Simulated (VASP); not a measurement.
HgS (zinc blende) is relaxed at rising pressure, each step from the one before. Symmetry mostly holds the structure type, and other phases were not tried. The mesh follows the cell, and a change of mesh leaves a small step in the series.

Input:

```
CELL_PARAMETERS angstrom
      0.00000     2.91493     2.91493
      2.91493     0.00000     2.91493
      2.91493     2.91493     0.00000
ATOMIC_POSITIONS crystal
  Hg 0.00000 0.00000 0.00000
  S  0.25000 0.25000 0.25000
```

Method: LDA (Ceperley-Alder, Perdew-Zunger), VASP's LDA PAW potentials (set 64) (plane waves; VASP). Settings: 500 eV cut-off, 11×11×11 Γ-centred mesh, first-order Methfessel-Paxton smearing of 0.10 eV, potentials Hg S.

Unless said otherwise, spin-orbit coupling is left out, though it shifts the bands of the heavy elements here.

| P (GPa) | V (Å³/atom) | H − H(0) (eV/atom) | space group | gap on the mesh (eV) | k-mesh |
|---|---|---|---|---|---|
| 0 | 24.77 | 0.000 | F-43m | 0.00 | 11×11×11 |
| 5 | (withheld) | (withheld) | F-43m | 0.00 | 11×11×11 |
| 10 | (withheld) | (withheld) | F-43m | 0.00 | 11×11×11 |
| 20 | 20.51 | 2.782 | F-43m | 0.00 | 12×12×12 |
| 30 | 19.37 | 4.025 | F-43m | 0.00 | 12×12×12 |
| 45 | 18.09 | 5.776 | F-43m | 0.00 | 12×12×12 |

Problem. What belongs in the gaps?

Solution. 
- 10, V (Å³/atom): 22.12
- 10, H − H(0) (eV/atom): 1.455
- 5, V (Å³/atom): 23.22
- 5, H − H(0) (eV/atom): 0.748

Pressures at which the relaxation failed are left out.

The compound is HgS in the zinc blende structure, metacinnabar; cinnabar is the stable form.
